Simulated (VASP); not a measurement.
```
Cu2SnZnS4
1.0
   -2.71380     2.71380     5.42853
    2.71380    -2.71380     5.42853
    2.71380     2.71380    -5.42853
Zn Cu Sn S
1 2 1 4
Direct
  0.75000   0.25000   0.50000
  0.00000   0.00000   0.00000
  0.25000   0.75000   0.50000
  0.50000   0.50000   0.00000
  0.36432   0.37124   0.47758
  0.62876   0.10634   0.99308
  0.89366   0.88674   0.52242
  0.11326   0.63568   0.00692
```

Level of theory: PBE GGA, VASP's PBE PAW potentials (set 64) (plane waves; VASP). Settings: 300 eV cut-off, 4×4×4 Γ-centred mesh, Fermi-Dirac smearing of 0.10 eV, potentials Zn Cu Sn_d S.

At this cut-off the stress carries a Pulay error, which pulls relaxed volumes low.

Task: The ions, cell shape and volume are relaxed. Predict the relaxed structure.

Result: 
```
Cu2SnZnS4
1.0
   -2.72663     2.72663     5.45190
    2.72663    -2.72663     5.45190
    2.72663     2.72663    -5.45190
Zn Cu Sn S
1 2 1 4
Cartesian
  0.00000   2.72663   2.72595
  0.00000   0.00000   0.00000
  2.72663   0.00000   2.72595
  0.00000   0.00000   5.45190
  1.31767   1.27681   1.41094
  1.27681   4.13559  -1.41094
  1.40896   1.44982   6.86284
  1.44982  -1.40896   4.04097
```
Space group I-4 (82), at a tolerance of 0.03 Å.

Task: How do energy and volume change from the first to the last step?

Result: The energy (σ→0) changes by -1.1 meV/atom and the volume by +1.4 %, in 6 ionic steps.

The structure comes from a computed database's ZnCu2SnS4 entry. This run relaxes it. Symmetry was kept, so distortions that lower it aren't found. The k-mesh is coarse (spacing up to 0.41 per Å, 2π included), so the numbers may not be converged in it. The run is one of a series of settings (EDIFFG = -0.01, IBRION = 2, ISIF = 3, NSW = 50 against the base run), some of them coarse on purpose.
